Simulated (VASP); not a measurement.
# RbMoO3 (Pm-3m) in VASP: relaxation of cell and atoms with PBEsol

Aim: the relaxation of cell and atoms of RbMoO3 with PBEsol.

Program: VASP 6.6.1. These are calculated values, not measurements. Logs are shortened: lines on timing, memory, paths and dates and some standing lists are left out, and cuts for length are marked.

## Step 1: The cell of the first run

The structure is cubic, space group Pm-3m (No. 221). Conventional cell: a = 4.050 Å, b = 4.050 Å, c = 4.050 Å, α = 90.00°, β = 90.00°, γ = 90.00°. Rb (site symmetry m-3m) has 12 O at 2.86 Å and 8 Mo at 3.51 Å within 3.8 Å. Mo (site symmetry m-3m) has 6 O at 2.02 Å within 2.7 Å. O (site symmetry 4/mmm) has 2 Mo at 2.02 Å within 2.7 Å.

## Step 2: Relaxation of cell and atoms, PBEsol, collinear spin

File INCAR:

```
SYSTEM = RbMoO3
ALGO = Normal
EDIFF = 1E-6
EDIFFG = -0.01
ENCUT = 600
GGA = PS
IBRION = 2
ISIF = 3
ISMEAR = -1
ISPIN = 2
LASPH = .True.
LCHARG = .False.
LMAXMIX = 4
LORBIT = 11
LREAL = .False.
LWAVE = .False.
MAGMOM = 0 1 0 0 0
NELM = 150
NSW = 80
PREC = Accurate
SIGMA = 0.05
```

File KPOINTS:

```
k-points
0
Gamma
  6 6 6
  0 0 0
```

File POSCAR:

```
RbMoO3
1.0
    4.0500000000      0.0000000000      0.0000000000
    0.0000000000      4.0500000000      0.0000000000
    0.0000000000      0.0000000000      4.0500000000
Rb Mo O
1 1 3
Direct
    0.0000000000      0.0000000000      0.0000000000
    0.5000000000      0.5000000000      0.5000000000
    0.5000000000      0.5000000000      0.0000000000
    0.0000000000      0.5000000000      0.5000000000
    0.5000000000      0.0000000000      0.5000000000
```

Potentials or basis: VASP PAW PBE potentials, release 64 (Rb_sv, Mo_sv, O).

Command:

```sh
> cat potpaw_PBE.64/Rb_sv/POTCAR potpaw_PBE.64/Mo_sv/POTCAR potpaw_PBE.64/O/POTCAR > POTCAR
> mpirun -np 1 vasp_std > vasp.out
```

OUTCAR:

```text
SYSTEM = RbMoO3
   EDIFF = 1E-6
   EDIFFG = -0.01
   ENCUT = 600
   GGA = PS
   IBRION = 2
   ISIF = 3
   ISMEAR = -1
   ISPIN = 2
   LASPH = .True.
   LORBIT = 11
   LREAL = .False.
   NELM = 150
   NSW = 80
   PREC = Accurate

 ion  position               nearest neighbor table
   1  0.000  0.000  0.000-   3 2.86   4 2.86   5 2.86   4 2.86   5 2.86   3 2.86   4 2.86   4 2.86
                             3 2.86   5 2.86   5 2.86   3 2.86   2 3.51   2 3.51   2 3.51   2 3.51
   2  0.500  0.500  0.500-   3 2.02   4 2.02   5 2.02   3 2.02   5 2.02   4 2.02   1 3.51   1 3.51
                             1 3.51   1 3.51   1 3.51   1 3.51   1 3.51   1 3.51
   3  0.500  0.500  0.000-   2 2.02   2 2.02   1 2.86   1 2.86   1 2.86   1 2.86
   4  0.000  0.500  0.500-   2 2.02   2 2.02   1 2.86   1 2.86   1 2.86   1 2.86
   5  0.500  0.000  0.500-   2 2.02   2 2.02   1 2.86   1 2.86   1 2.86   1 2.86

  LATTYP: Found a simple cubic cell.
 ALAT       =     4.0500000000

  Lattice vectors:

 A1 = (   4.0500000000,   0.0000000000,   0.0000000000)
 A2 = (   0.0000000000,   4.0500000000,   0.0000000000)
 A3 = (   0.0000000000,   0.0000000000,   4.0500000000)

Analysis of symmetry for initial positions (statically):
=====================================================================
 Subroutine PRICEL returns:
 Original cell was already a primitive cell.

 Routine SETGRP: Setting up the symmetry group for a
 simple cubic supercell.

 Subroutine GETGRP returns: Found 48 space group operations
 (whereof 48 operations were pure point group operations)
 out of a pool of 48 trial point group operations.

The static configuration has the point symmetry O_h .

Analysis of symmetry for dynamics (positions and initial velocities):
=====================================================================
 Subroutine PRICEL returns:
 Original cell was already a primitive cell.

 Routine SETGRP: Setting up the symmetry group for a
 simple cubic supercell.

 Subroutine GETGRP returns: Found 48 space group operations
 (whereof 48 operations were pure point group operations)
 out of a pool of 48 trial point group operations.

The dynamic configuration has the point symmetry O_h .

Analysis of structural, dynamic, and magnetic symmetry:
=====================================================================
 Subroutine PRICEL returns:
 Original cell was already a primitive cell.

 Routine SETGRP: Setting up the symmetry group for a
 simple cubic supercell.

 Subroutine GETGRP returns: Found 48 space group operations
 (whereof 48 operations were pure point group operations)
 out of a pool of 48 trial point group operations.

The overall configuration has the point symmetry O_h .

 Subroutine INISYM returns: Found 48 space group operations
 (whereof 48 operations are pure point group operations),
 and found     1 'primitive' translations

----------------------------------------------------------------------------------------

                                     Primitive cell

  volume of cell :      66.4301

  direct lattice vectors                    reciprocal lattice vectors
     4.050000000  0.000000000  0.000000000     0.246913580  0.000000000  0.000000000
     0.000000000  4.050000000  0.000000000     0.000000000  0.246913580  0.000000000
     0.000000000  0.000000000  4.050000000     0.000000000  0.000000000  0.246913580

  length of vectors
     4.050000000  4.050000000  4.050000000     0.246913580  0.246913580  0.246913580

  position of ions in fractional coordinates (direct lattice)
     0.000000000  0.000000000  0.000000000
     0.500000000  0.500000000  0.500000000
     0.500000000  0.500000000  0.000000000
     0.000000000  0.500000000  0.500000000
     0.500000000  0.000000000  0.500000000

  ion indices of the primitive-cell ions
   primitive index   ion index
                 1           1
                 2           2
                 3           3
                 4           4
                 5           5

----------------------------------------------------------------------------------------

 KPOINTS: k-points

Automatic generation of k-mesh.
 Grid dimensions read from file:
 generate k-points for:    6    6    6

 Generating k-lattice:

  Cartesian coordinates                     Fractional coordinates (reciprocal lattice)
     0.041152263  0.000000000  0.000000000     0.166666667  0.000000000  0.000000000
     0.000000000  0.041152263  0.000000000     0.000000000  0.166666667  0.000000000
     0.000000000  0.000000000  0.041152263     0.000000000  0.000000000  0.166666667

  Length of vectors
     0.041152263  0.041152263  0.041152263

  Shift w.r.t. Gamma in fractional coordinates (k-lattice)
     0.000000000  0.000000000  0.000000000

 Subroutine IBZKPT returns following result:
 ===========================================

 Found     20 irreducible k-points:

 Following reciprocal coordinates:
            Coordinates               Weight
  0.000000  0.000000  0.000000      1.000000
  0.166667  0.000000  0.000000      6.000000
  0.333333  0.000000  0.000000      6.000000
  0.500000  0.000000  0.000000      3.000000
  0.166667  0.166667  0.000000     12.000000
  0.333333  0.166667  0.000000     24.000000
[... 12 lines left out ...]
  0.500000  0.500000  0.333333      6.000000
  0.500000  0.500000  0.500000      1.000000
   k-points           NKPTS =     20   k-points in BZ     NKDIM =     20   number of bands    NBANDS=     25
   number of dos      NEDOS =    301   number of ions     NIONS =      5
   total plane-waves  NPLWV =  32768
   dimension x,y,z NGX =    32 NGY =   32 NGZ =   32
   dimension x,y,z NGXF=    64 NGYF=   64 NGZF=   64
   ions per type =               1   1   3
   NGX,Y,Z   is equivalent  to a cutoff of  13.14, 13.14, 13.14 a.u.
   NGXF,Y,Z  is equivalent  to a cutoff of  26.27, 26.27, 26.27 a.u.
 SYSTEM =  RbMoO3
   PREC   = accura    normal or accurate (medium, high low for compatibility)
   ISTART =      0    job   : 0-new  1-cont  2-samecut
   ICHARG =      2    charge: 1-file 2-atom 10-const
   ISPIN  =      2    spin polarized calculation?
   LNONCOLLINEAR =      F non collinear calculations
   LSORBIT =      F    spin-orbit coupling
   LASPH  =      T    aspherical Exc in radial PAW
   ENCUT  =  600.0 eV  44.10 Ry    6.64 a.u.   8.09  8.09  8.09*2*pi/ulx,y,z
   NELM   =    150;   NELMIN=  2; NELMDL= -5     # of ELM steps
   EDIFF  = 0.1E-05   stopping-criterion for ELM
   LREAL  =      F    real-space projection
   EDIFFG = -.1E-01   stopping-criterion for IOM
   NSW    =     80    number of steps for IOM
   IBRION =      2    ionic relax: 0-MD 1-quasi-New 2-CG
   NFREE  =      1    steps in history (QN), initial steepest desc. (CG)
   ISIF   =      3    stress and relaxation
   ISYM   =      2    0-nonsym 1-usesym 2-fastsym
   POTIM  = 0.5000    time-step for ionic-motion
   TEBEG  =    0.0;   TEEND  =   0.0 temperature during run
   PSTRESS=    0.0 pullay stress
   NELECT =      41.0000    total number of electrons
   NUPDOWN=      -1.0000    fix difference up-down
   EMIN   =  10.00;   EMAX   =-10.00  energy-range for DOS
   EFERMI =   0.00;   METHOD = LEGACY
   ISMEAR =    -1;   SIGMA  =   0.05  broadening in eV -4-tet -1-fermi 0-gaus
   EFERMI_NEDOS =   21; number of points for ismear=-14 and -15
   IALGO  =     38    algorithm
   IMIX   =      4    mixing-type and parameters
     AMIX     =   0.40;   BMIX     =  1.00
     AMIX_MAG =   1.60;   BMIX_MAG =  1.00
  volume/ion in A,a.u.               =      13.29        89.66
  Fermi-wavevector in a.u.,A,eV,Ry     =   1.393845  2.633985 26.433445  1.942803
  Thomas-Fermi vector in A             =   2.517451
   LORBIT       =     11    0 simple, 1 ext, 2 COOP (PROOUT), +10 PAW based schemes
   GGA     = PS    functional components
   LHFCALC =     F    Hartree Fock is set to
   AEXX    =    0.0000 exact exchange contribution
   IVDW    =     0    specifies the selected vdW correction
   LEPSILON=     F    determine dielectric tensor
   LRPA    =     F    only Hartree local field effects (RPA)
 conjugate gradient relaxation of ions
 spin polarized calculation
  energy-cutoff  :      600.00
  volume of cell :       66.43
 maximum number of plane-waves:      2272
   NGX = 17   NGY = 17   NGZ = 17

--------------------------------------- Ionic step        1  -------------------------------------------

 number of electron      41.0000020 magnetization      -0.0022442

 number of electron      41.0000020 magnetization       0.0001540

 Free energy of the ion-electron system (eV)
  ---------------------------------------------------
  ext. energy  EPLUGINS =         0.00000000
  ---------------------------------------------------
  free energy    TOTEN  =       -38.43960568 eV

  energy without entropy =      -38.42450270  energy(sigma->0) =      -38.43205419

------------------------ aborting loop because EDIFF is reached ----------------------------------------

  FORCE on cell =-STRESS in cart. coord.  units (eV):
  Direction    XX          YY          ZZ          XY          YZ          ZX
  --------------------------------------------------------------------------------------
  -------------------------------------------------------------------------------------
  Total       -5.2266854     -5.2266854     -5.2266854      0.0000000     -0.0000000      0.0000000
  in kB     -126.0584238   -126.0584238   -126.0584238      0.0000000     -0.0000000      0.0000000
  external PRESSURE =    -126.0584238 kB  Pullay stress =       0.0000000 kB

 VOLUME and BASIS-vectors are now :
 -----------------------------------------------------------------------------
  energy-cutoff  :      600.00
  volume of cell :       66.43
      direct lattice vectors                 reciprocal lattice vectors
     4.050000000  0.000000000  0.000000000     0.246913580  0.000000000  0.000000000
     0.000000000  4.050000000  0.000000000     0.000000000  0.246913580  0.000000000
     0.000000000  0.000000000  4.050000000     0.000000000  0.000000000  0.246913580
[... 93 lines left out ...]
  FREE ENERGIE OF THE ION-ELECTRON SYSTEM (eV)
  ---------------------------------------------------
  free  energy   TOTEN  =       -38.6424599704 eV

  energy  without entropy=      -38.6283921077  energy(sigma->0) =      -38.63542604

--------------------------------------- Ionic step        4  -------------------------------------------

 number of electron      40.9999981 magnetization       0.0000000

 number of electron      40.9999981 magnetization      -0.0000002

 Free energy of the ion-electron system (eV)
  ---------------------------------------------------
  ext. energy  EPLUGINS =         0.00000000
  ---------------------------------------------------
  free energy    TOTEN  =       -38.64251252 eV

  energy without entropy =      -38.62846748  energy(sigma->0) =      -38.63549000

 E-fermi :   5.3761     XC(G=0): -11.6196

 val. band max:        5.3020510207   @ k =   0.1667   0.1667   0.1667
 cond. band min:       5.3812402028   @ k =   0.1667   0.1667   0.0000
 fundamental gap:      0.0791891821
 Fermi energy:         5.3761394797

 spin component 1

 k-point     1 :       0.0000    0.0000    0.0000
  band No.  band energies     occupation
      1     -57.3161      1.00000
      2     -31.4361      1.00000
      3     -31.4361      1.00000
      4     -31.4361      1.00000
      5     -19.9770      1.00000
      6     -13.7626      1.00000
[... 17 lines left out ...]
     24       7.6121      0.00000
     25       7.6121      0.00000
[... 508 lines left out ...]
      2     -31.5043      1.00000
      3     -31.5043      1.00000
      4     -31.5043      1.00000
      5     -19.7639      1.00000
      6     -12.5134      1.00000
[... 17 lines left out ...]
     24      12.4871      0.00000
     25      12.4871      0.00000
 Fermi energy:         5.3761394797

 spin component 2

 k-point     1 :       0.0000    0.0000    0.0000
  band No.  band energies     occupation
      1     -57.3161      1.00000
      2     -31.4361      1.00000
      3     -31.4361      1.00000
      4     -31.4361      1.00000
      5     -19.9770      1.00000
      6     -13.7626      1.00000
[... 17 lines left out ...]
     24       7.6121      0.00000
     25       7.6121      0.00000
[... 552 lines left out ...]
 POSITION                                       TOTAL-FORCE (eV/Angst)
 -----------------------------------------------------------------------------------
      0.00000      0.00000      0.00000         0.000000      0.000000      0.000000
      1.97477      1.97477      1.97477        -0.000000     -0.000000      0.000000
      1.97477      1.97477      0.00000         0.000000      0.000000      0.000000
     -0.00000      1.97477      1.97477        -0.000000     -0.000000      0.000000
      1.97477     -0.00000      1.97477         0.000000     -0.000000      0.000000
 -----------------------------------------------------------------------------------
    total drift:                                0.000000     -0.000000     -0.000000

  FREE ENERGIE OF THE ION-ELECTRON SYSTEM (eV)
  ---------------------------------------------------
  free  energy   TOTEN  =       -38.6425125220 eV

  energy  without entropy=      -38.6284674838  energy(sigma->0) =      -38.63549000

 reached required accuracy - stopping structural energy minimisation

 total charge

# of ion       s       p       d       tot
------------------------------------------
    1        1.946   5.371   0.065   7.382
    2        2.335   6.308   3.630  12.273
    3        1.559   3.450   0.000   5.010
    4        1.559   3.450   0.000   5.010
    5        1.559   3.450   0.000   5.010
--------------------------------------------------
tot          8.959  22.031   3.695  34.685

 magnetization (x)

# of ion       s       p       d       tot
------------------------------------------
    1       -0.000  -0.000  -0.000  -0.000
    2        0.000  -0.000   0.000   0.000
    3        0.000   0.000   0.000   0.000
    4        0.000   0.000   0.000   0.000
    5        0.000   0.000   0.000   0.000
--------------------------------------------------
tot          0.000   0.000   0.000   0.000
```

Run time: 76 s. Hardware: 1 thread of Intel Xeon 6975P-C (Granite Rapids), shared host; peak memory 0.25 GiB.

Results:

| Quantity | Value |
| --- | --- |
| Free energy | -38.6425 eV |
| Relaxed volume | 12.32 Å³/atom |
| Relaxed cell | a = 3.950 Å, b = 3.950 Å, c = 3.950 Å, α = 90.00°, β = 90.00°, γ = 90.00° |
| Space group after relaxing (to 0.1 Å) | Pm-3m (No. 221) |
| Energy gained by relaxing | 40.6 meV/atom |
| Ionic steps | 4 |
| Pressure after relaxing | 0.1 GPa |
| Net moment | 0.00 μB per cell |
| Valence electrons inside the program's atomic spheres | Rb 7.38; Mo 12.27; O 5.01 |

Step by step:
```tsv
step	energy change (eV)	largest force (eV/Å)	pressure (GPa)	volume (Å³)
1	0.0000	0.0000	-12.61	66.43
2	0.0635	0.0000	19.39	56.88
3	-0.2029	0.0000	-0.23	61.70
4	-0.2029	0.0000	0.06	61.61
```

Final structure:
```
Rb Mo O
1.0
     3.94955    0.00000    0.00000
     0.00000    3.94955    0.00000
     0.00000    0.00000    3.94955
Rb Mo O
1 1 3
Direct
  0.00000 0.00000 0.00000
  0.50000 0.50000 0.50000
  0.50000 0.50000 0.00000
  0.00000 0.50000 0.50000
  0.50000 0.00000 0.50000
```

Levels at points of the mesh, in eV from the Fermi level:
Spin up:
```csv
k point,band 17,band 18,band 19,band 20,band 21,band 22,band 23,band 24
"(0.00, 0.00, 0.00)",-3.09,-2.44,-2.44,-2.44,-1.38,-1.38,-1.38,2.24
"(0.50, 0.00, 0.00)",-4.00,-3.62,-2.90,-2.90,-1.27,1.43,1.43,2.25
"(0.50, 0.50, 0.00)",-3.78,-2.93,-2.93,-2.00,1.44,1.44,2.32,3.66
"(0.50, 0.50, 0.50)",-5.06,-1.96,-1.96,-1.96,2.52,2.52,2.52,7.11
```
Spin down:
```
           k point  band 17  band 18  band 19  band 20  band 21  band 22  band 23  band 24
(0.00, 0.00, 0.00)    -3.09    -2.44    -2.44    -2.44    -1.38    -1.38    -1.38     2.24
(0.50, 0.00, 0.00)    -4.00    -3.62    -2.90    -2.90    -1.27     1.43     1.43     2.25
(0.50, 0.50, 0.00)    -3.78    -2.93    -2.93    -2.00     1.44     1.44     2.32     3.66
(0.50, 0.50, 0.50)    -5.06    -1.96    -1.96    -1.96     2.52     2.52     2.52     7.11
```

Caveat: the PAW data sets were made with another functional, which shifts forces and pressure a little.
